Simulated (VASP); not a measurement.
All values below come from PBEsol GGA, VASP's PBE PAW potentials (set 64) (plane waves; VASP).

The input files of a VASP run:

File KPOINTS:
```
Automatic mesh
0
Gamma
11 11 11
0 0 0
```

**POSCAR**
```
Sb
1.0
  3.5382525118  -2.0172666868  -0.0550406919
  3.5382525118   2.0172666868  -0.0550406919
  2.4397264403   0.0000000000   3.2617987430
Sb
2
Direct
  0.2502103495   0.2502103495   0.2502103491
  0.7497896505   0.7497896505   0.7497896509
```

INCAR:
```
EDIFFG=-0.02   # ionic stop
NSW=40
ALGO=Normal   # blocked Davidson
LMAXMIX=4
LWAVE=F
SIGMA=0.1
LASPH=T
EDIFF=1E-6   # SCF stop (eV)
PREC=Accurate
ISIF=3   # ions, shape and volume
ISMEAR=1   # Methfessel-Paxton
LCHARG=F
IBRION=2   # conjugate gradients
ENCUT=500   # plane-wave cut-off (eV)
GGA=PS   # PBEsol
SYSTEM=Sb
PSTRESS=200   # kbar
NELM=100
LREAL=F
```

POTCAR, in this order: Sb (PBE.64 set). Program: vasp_std.

Problem. What will the output report for the number of irreducible k-points (NKPTS), largest plane-wave count, number of space-group operations, FFT grid (NGX, NGY, NGZ)?

Solution. 
```
Item                                           Value
--------------------------------------  ------------
number of irreducible k-points (NKPTS)           146
largest plane-wave count                        1243
number of space-group operations                  12
FFT grid (NGX, NGY, NGZ)                30 × 30 × 30
```

The crystal is elemental Sb, started in the A7 structure and relaxed first under an external pressure of 20 GPa. This has brought it close to simple cubic; the small rhombohedral distortion that is left keeps the number of operations at 12. Other high-pressure phases aren't considered here.
